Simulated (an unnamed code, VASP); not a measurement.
# Cross-check of TiO2 (amorphous TiO2 at 3.34 g/cm^3) between VASP and the unnamed code, part 2 of 2

Wanted: the spread between two codes on one cell, functional and k mesh. Of the first pair: The structure shown is the start of the unnamed-code relaxation below; VASP solves that cell, so the two are compared at the walk's first step.

VASP 6.6.1 and the unnamed code.

So far: Starting point; the unnamed code: relaxation, PBE.

## Step 3: VASP: single point, PBE, start cell, pair 1

Level of this step: PBE, no spin polarisation; plane waves and PAW (Ti_sv, O) (VASP).

The same cell, functional and mesh now go to VASP, with its own data sets.

Lines of VASP's logs that name or quote its potential files are left out.

INCAR

```
SYSTEM = TiO2
PREC = Accurate
ENCUT = 520
EDIFF = 1E-06
NELM = 120
ISMEAR = 0
SIGMA = 0.01
LREAL = Auto
ALGO = Normal
GGA = PE
NBANDS = 400
LASPH = .TRUE.
LORBIT = 11
LWAVE = .FALSE.
LCHARG = .FALSE.
ISIF = 2
GGA_COMPAT = .FALSE.
EFERMI = MIDGAP
NCORE = 2
```

POSCAR

```
TiO2
1.0
   10.3626000000      0.0000000000      0.0000000000
    0.0000000000     10.3626000000      0.0000000000
    0.0000000000      0.0000000000     10.3626000000
Ti O
28 56
Direct
    0.7496863721      0.4363576709      0.3399918939
    0.0968482813      0.5350105186      0.9092891745
    0.5017370158      0.8358520063      0.7548684693
    0.6204716963      0.1654893560      0.6782081717
    0.6536197479      0.6171424160      0.0831934071
    0.3104143748      0.3645031170      0.3165325304
    0.1955204292      0.7659371200      0.6699573466
    0.5963947272      0.4890954008      0.6063246676
    0.0135583734      0.3239437979      0.1509466736
    0.0725397101      0.2205238068      0.8251983093
    0.4517592110      0.2796016444      0.0223110030
    0.5752031343      0.7477177542      0.4323142841
    0.6179723235      0.1448767684      0.2569818385
    0.9721305464      0.3763244746      0.5565012642
    0.7465307934      0.3246772046      0.9535444773
    0.2618358327      0.0140794781      0.0285546098
    0.1607801131      0.6039893463      0.3940227356
    0.9124061529      0.0691911296      0.5794781233
    0.3772605331      0.5477582846      0.8273020284
    0.9157257831      0.0287379615      0.1875205064
    0.0216065466      0.7196070484      0.1530407427
    0.3334394843      0.7029992473      0.0990774516
    0.6816436030      0.9374191805      0.9973944763
    0.3093142648      0.1541891031      0.5852971262
    0.8397216915      0.6776002162      0.7326925675
    0.9776986471      0.9295929593      0.8727153417
    0.3532704148      0.9694864223      0.3490340262
    0.8971590141      0.7895412348      0.4141721190
    0.8473452608      0.0035801826      0.0177754618
    0.4875706869      0.6382761083      0.1235500743
    0.2646054079      0.5874394457      0.9844440584
    0.9621234053      0.5936155019      0.8173624380
    0.3262598190      0.8538108197      0.0127960164
    0.3996873372      0.3116785363      0.1813830506
    0.6231061703      0.2594908614      0.0647520892
    0.4831316465      0.6886206164      0.8530195125
    0.1179144230      0.0628510219      0.9364155714
    0.0771428020      0.8528844112      0.7501399263
    0.6905216837      0.2250593480      0.8264817710
    0.6378322043      0.3067473414      0.3241464497
    0.7825545712      0.0911836798      0.2701928088
    0.5979580414      0.5753961361      0.4561789512
    0.1836894216      0.7295466389      0.5065910100
    0.1564182734      0.3769613803      0.2303572463
    0.7053538687      0.5735433192      0.7109991701
    0.2127844363      0.6088047401      0.7601374173
    0.1980101519      0.1966108892      0.7063092274
    0.9557157470      0.0783394129      0.7548202189
    0.4592862795      0.1118541679      0.6606160616
    0.8872580240      0.7087603497      0.5705035416
    0.9739254627      0.3374346207      0.7254743018
    0.0948410631      0.4752282246      0.4946828016
    0.3381873275      0.8472294598      0.7123791327
    0.9740991643      0.2111439214      0.5074884681
    0.9464227124      0.8658927296      0.2331075213
    0.3669059888      0.1398683728      0.9808156254
    0.4376797329      0.4037114238      0.9066354004
    0.8880686314      0.3710458765      0.2561133306
    0.1359021867      0.3618300427      0.9199042711
    0.7275008203      0.8027811553      0.3785536448
    0.9065485496      0.2951189856      0.0045065910
    0.9528689711      0.9388859939      0.4818288846
    0.7059135738      0.7742072453      0.0467257252
    0.7424391562      0.0794202227      0.5977071391
    0.4905815143      0.0768436493      0.3530581128
    0.0364966321      0.8193407060      0.0067261112
    0.2666126262      0.0178430124      0.4880531913
    0.9957636114      0.6574701330      0.3296856001
    0.5892440121      0.9446953467      0.8532414645
    0.2709455156      0.0043039392      0.2028930963
    0.8220620308      0.4375542817      0.4984366858
    0.8327253778      0.8319919711      0.8135024029
    0.3125277440      0.5318742401      0.3531160134
    0.6035068419      0.3214058248      0.6092486442
    0.7047555633      0.4892594523      0.9796190145
    0.3153648698      0.2738598421      0.4602512883
    0.7251172486      0.5649740413      0.2284465289
    0.0304460271      0.1506282207      0.1766641576
    0.0158743945      0.5647713894      0.0683998224
    0.5696253836      0.7989983209      0.6004477641
    0.5928820952      0.0149576361      0.1231158204
    0.4384999903      0.8188196013      0.3558276880
    0.4385385907      0.5192229749      0.6682975315
    0.1955686797      0.7149364059      0.2058653234
```

KPOINTS

```
Automatic mesh
0
Gamma
1 1 1
0 0 0
```

The projector-augmented-wave data sets are Ti_sv and O (PBE family, release 64).

The run is started by

```
> mpirun -np 8 vasp_gam
```

Numbers of over 12 decimals in the logs are rounded to 6 here.

Log:

```text
[banner, memory and clock lines left out]
running    8 mpi-ranks, on    1 nodes
[...]
LDA part: xc-table for (Slater+PW92), standard interpolation
 POSCAR, INCAR and KPOINTS ok, starting setup
[...]
entering main loop
       N       E                     dE             d eps       ncg     rms          rms(c)
DAV:   1     0.136291586558E+05    0.13629E+05   -0.36851E+05   800   0.209E+03
DAV:   2     0.254615072484E+04   -0.11083E+05   -0.10662E+05   800   0.659E+02
DAV:   3    -0.558979917039E+03   -0.31051E+04   -0.29341E+04  1000   0.295E+02
DAV:   4    -0.934668634243E+03   -0.37569E+03   -0.37456E+03  1120   0.112E+02
[...]
DAV:  19    -0.738880885857E+03   -0.69050E-05   -0.13255E-05  1080   0.923E-03    0.730E-03
DAV:  20    -0.738880886952E+03   -0.10960E-05   -0.27718E-06   648   0.531E-03    0.436E-03
DAV:  21    -0.738880887118E+03   -0.16573E-06   -0.30996E-06   624   0.392E-03
   1 F= -.73888089E+03 E0= -.73888089E+03  d E =0.000000E+00
```

Parts of OUTCAR (step 3):

```text
  FREE ENERGIE OF THE ION-ELECTRON SYSTEM (eV)
  ---------------------------------------------------
  free  energy   TOTEN  =      -738.8808871182 eV

  energy  without entropy=     -738.8808871182  energy(sigma->0) =     -738.88088712

[... 1 further part left out ...]
```

This run has no spin polarisation, so a moment on Ti, if there is one, isn't seen.

## Step 4: Side by side

Known differences besides the potentials themselves: fixed occupations in the unnamed code, narrow Gaussian smearing in VASP; the cutoff is 420 eV in the unnamed code and 520 eV in VASP (PREC = Accurate, projectors in real space). Total energies have different zeros and are not compared.

Forces on 10 of the 84 atoms, those with the largest forces and the largest differences (eV/Å; atoms numbered as in POSCAR):

```tsv
atom	unnamed code x, y, z	VASP x, y, z
Ti7	0.480, -1.284, 2.366	0.472, -1.302, 2.369
Ti9	-0.852, 0.358, -0.422	-0.829, 0.391, -0.521
Ti10	-0.345, 0.263, -0.527	-0.375, 0.207, -0.465
Ti13	-0.281, -0.200, -1.856	-0.302, -0.186, -1.923
Ti20	-1.284, -0.173, -1.647	-1.277, -0.228, -1.673
Ti21	1.441, 0.001, -1.182	1.403, 0.008, -1.157
O42	-0.069, -0.608, -1.750	-0.052, -0.637, -1.802
O43	0.080, 0.480, -2.022	0.090, 0.517, -2.049
O69	-0.287, 1.604, -0.789	-0.292, 1.656, -0.814
O73	1.642, 0.641, 0.041	1.729, 0.689, 0.037
```

The forces differ by 29 meV/Å r.m.s., which is 3.9 % of the r.m.s. force of 0.747 eV/Å (both taken over all components).

## Step 5: unnamed code: relaxation, PBE

This run makes the geometry at which the two programs are then compared. The cell compared in this pair holds 1208.98 Å³, against 1112.77 Å³ for the pair before.

The structure compared here is the end of the unnamed-code relaxation.

This is the run of step 2 again, met here at its other cell.

## Step 6: VASP: single point, PBE, relaxed cell, pair 2

The same cell, functional and mesh now go to VASP, with its own data sets.

Changes to INCAR since step 3:

```diff
@@ -2,3 +2,3 @@
 PREC = Accurate
-ENCUT = 520
+ENCUT = 600
 EDIFF = 1E-06
```

POSCAR

```
TiO2
1.0
   11.0276430000      0.0813370000     -0.1783930000
    0.0813370000     10.3942460000      0.0800180000
   -0.1783930000      0.0800180000     10.5515120000
Ti O
28 56
Direct
    0.7193400000      0.4509200000      0.3402500000
    0.0846000000      0.5117200000      0.9398100000
    0.5015000000      0.8289000000      0.7405400000
    0.6380700000      0.1450300000      0.7273200000
    0.6201400000      0.6281800000      0.0614100000
    0.2767500000      0.3740900000      0.3176700000
    0.2153500000      0.7665800000      0.6723100000
    0.6635900000      0.4761600000      0.6345000000
    0.9730300000      0.3503400000      0.1687400000
    0.0882500000      0.2045000000      0.8099600000
    0.4243400000      0.2939000000      0.0291900000
    0.5905300000      0.7347900000      0.4303800000
    0.6252100000      0.1506500000      0.2191900000
    0.9580300000      0.3676400000      0.5492300000
    0.7120700000      0.3262400000      0.9427700000
    0.2579000000      0.0139600000      0.0370000000
    0.1429800000      0.6050000000      0.4129100000
    0.9066200000      0.0818800000      0.5864800000
    0.4072800000      0.5390800000      0.7853600000
    0.9056400000      0.0352600000      0.1797300000
    0.0310700000      0.7171000000      0.1625300000
    0.3061900000      0.6993500000      0.0773700000
    0.6958500000      0.9566400000      0.9674200000
    0.3311200000      0.1560600000      0.5853200000
    0.8788800000      0.6877800000      0.7313900000
    0.9958300000      0.9167700000      0.8755700000
    0.3850800000      0.9710800000      0.3371300000
    0.8990100000      0.7953200000      0.4141400000
    0.8635300000      0.9921900000      0.0155700000
    0.4567400000      0.6377400000      0.1052000000
    0.2328300000      0.5910300000      0.9668400000
    0.9878000000      0.5770800000      0.8121800000
    0.3151900000      0.8554000000      0.9965900000
    0.3675200000      0.3466000000      0.1769700000
    0.5897300000      0.2680300000      0.0660800000
    0.4899400000      0.6832600000      0.8390500000
    0.1153100000      0.0561500000      0.9411500000
    0.0894700000      0.8255200000      0.7644900000
    0.7061100000      0.1433300000      0.8913500000
    0.6355500000      0.3135400000      0.3085200000
    0.7770000000      0.0931000000      0.2664100000
    0.6189400000      0.5587700000      0.4571900000
    0.1719000000      0.7487100000      0.5045300000
    0.1242400000      0.3814200000      0.2548000000
    0.7339500000      0.6003700000      0.7218200000
    0.2649200000      0.6036400000      0.7119700000
    0.2129800000      0.1829000000      0.7085900000
    0.9764500000      0.0681100000      0.7511600000
    0.4817200000      0.1643500000      0.6608200000
    0.9097700000      0.7013000000      0.5667000000
    0.9818500000      0.3158200000      0.7109900000
    0.0807600000      0.4785900000      0.5101400000
    0.3438400000      0.8725400000      0.7046700000
    0.9662900000      0.2073500000      0.4842900000
    0.9567800000      0.8729100000      0.2452500000
    0.3620100000      0.1366000000      0.9921800000
    0.4025100000      0.3981800000      0.8931500000
    0.8757900000      0.3955000000      0.2898100000
    0.1094600000      0.3387900000      0.9308500000
    0.7364700000      0.7991400000      0.3846800000
    0.8537200000      0.3319500000      0.0239600000
    0.9391100000      0.9440900000      0.4958100000
    0.6823500000      0.7809300000      0.0093000000
    0.7427100000      0.0995400000      0.6078700000
    0.5036600000      0.0866500000      0.3120800000
    0.0393700000      0.8073900000      0.0148300000
    0.3220700000      0.0113400000      0.4882800000
    0.9881600000      0.6541900000      0.3320000000
    0.5938300000      0.9587500000      0.8062500000
    0.2680600000      0.0009100000      0.2098800000
    0.7934500000      0.4180000000      0.5243700000
    0.8533200000      0.8422900000      0.8106800000
    0.2926300000      0.5345800000      0.3757200000
    0.6796900000      0.3292400000      0.7479500000
    0.6534500000      0.4936300000      0.9589500000
    0.3089400000      0.2737500000      0.4619700000
    0.6901300000      0.5759800000      0.2132900000
    0.0027100000      0.1722700000      0.1768400000
    0.0040900000      0.5435500000      0.0878900000
    0.5651800000      0.7901800000      0.5883300000
    0.6130600000      0.0173800000      0.0923700000
    0.4619700000      0.8119000000      0.3395400000
    0.4969300000      0.4877000000      0.6584600000
    0.1908200000      0.7047800000      0.2100500000
```

KPOINTS is that of step 3.

The run is started by

```
> mpirun -np 8 vasp_gam
```

Log:

```text
[... set-up lines as in an earlier step ...]
 entering main loop
       N       E                     dE             d eps       ncg     rms          rms(c)
DAV:   1     0.139130372978E+05    0.13913E+05   -0.39968E+05   800   0.226E+03
DAV:   2     0.262251564007E+04   -0.11291E+05   -0.10872E+05   800   0.681E+02
DAV:   3    -0.525648698918E+03   -0.31482E+04   -0.29992E+04   984   0.300E+02
DAV:   4    -0.942147871071E+03   -0.41650E+03   -0.41501E+03  1104   0.114E+02
[...]
DAV:  19    -0.745183696070E+03   -0.10637E-04   -0.24097E-05  1096   0.121E-02    0.900E-03
DAV:  20    -0.745183698314E+03   -0.22439E-05   -0.56190E-06   840   0.739E-03    0.581E-03
DAV:  21    -0.745183698390E+03   -0.76616E-07   -0.33310E-06   672   0.454E-03
   1 F= -.74518370E+03 E0= -.74518370E+03  d E =0.000000E+00
```

Hardware: 8 MPI ranks of Intel Xeon Platinum 8259CL at 2.50GHz (Skylake/Cascade Lake), shared host.

From OUTCAR (step 6):

```text
  FREE ENERGIE OF THE ION-ELECTRON SYSTEM (eV)
  ---------------------------------------------------
  free  energy   TOTEN  =      -745.1836983901 eV

  energy  without entropy=     -745.1836983901  energy(sigma->0) =     -745.18369839
```

The run ends at a pressure of 0.39 GPa, with forces up to 0.13 eV/Å.

## Step 7: Differences

What differs besides the data sets and the points named for the pairs above, as far as they apply: the cutoff is 420 eV in the unnamed code and 600 eV in VASP (PREC = Accurate, projectors in real space). Total energies have different zeros and are not compared.

The two programs side by side:

```tsv
quantity	unnamed code	VASP	difference
pressure (GPa)	0.02	0.39	-0.37
gap on the k mesh (eV)	2.907	2.886	+0.021
```

Forces on 7 of the 84 atoms, those with the largest forces and the largest differences (eV/Å; atoms numbered as in POSCAR):

```tsv
atom	unnamed code x, y, z	VASP x, y, z
Ti1	0.005, 0.000, 0.000	0.053, 0.077, 0.060
Ti9	0.008, -0.009, -0.006	0.058, 0.014, -0.099
Ti23	-0.014, -0.003, -0.014	0.038, -0.029, -0.119
O40	-0.002, -0.003, -0.001	-0.066, -0.083, -0.017
O61	-0.004, 0.002, 0.001	0.083, 0.006, 0.045
O73	-0.002, -0.004, -0.003	0.080, 0.053, 0.009
O81	-0.003, 0.002, 0.010	-0.071, 0.029, 0.088
```

The forces differ by 34 meV/Å r.m.s., where the r.m.s. force is 0.006 eV/Å in the unnamed code and 0.035 eV/Å in VASP: the atoms lie near their places of rest in the unnamed code, so a percentage would say little (all taken over all components). A gap on the mesh is an upper bound, since the band edges may lie between its points.

## Step 8: Results

```yaml
r_m_s_force_difference_single_point_pbe_start_cell_pair_1: 3.9 % of the r.m.s. force
r_m_s_force_difference_single_point_pbe_relaxed_cell_pair_2: 34 meV/Å
```

The r.m.s. force difference is 34 meV/Å (single point, PBE, relaxed cell, pair 2), beyond the 12 meV/Å picked in this series as the mark of a large difference. What causes the difference of the single point, PBE, start cell, pair 1 pair stays open here. What causes the difference of the single point, PBE, relaxed cell, pair 2 pair stays open here. How closely two codes agree says nothing of how well the functional describes the real material.

[Lines on the potential files, build, host, timing and source positions are cut from VASP's logs without a mark.]

[Logs are printed without paths, hosts, clocks, repeated set-up lines and the standing remarks that a program may print on its own settings, such as how far it seeks lower states.]

[Hosts, paths, dates, database ids (printed as entryN), source tags and the programs' standing remarks are cut or masked in the printed files.]

[VASP runs that did not converge can be left out without a line of their own.]
